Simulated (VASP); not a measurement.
```
CELL_PARAMETERS angstrom
      0.00000     3.03106     3.03106
      3.09292     0.00000     3.03106
      3.09292     3.03106     0.00000
ATOMIC_POSITIONS crystal
  In 0.00000 0.00000 0.00000
  As 0.25000 0.25000 0.25000
```

Computed with PBE GGA, VASP's PBE PAW potentials (set 64) (plane waves; VASP). Settings: 480 eV cut-off, 10×10×10 Γ-centred mesh, first-order Methfessel-Paxton smearing of 0.10 eV, potentials In_d As.

Question: Give the stress tensor in GPa (positive for a compressed cell).

Answer: 
```
1.79  0.00  0.00
0.00  2.47  0.00
0.00  0.00  2.47
```
The pressure is its mean diagonal, 2.24 GPa.

The compound is InAs in the zinc blende structure. This cell was strained or had an atom moved on purpose.
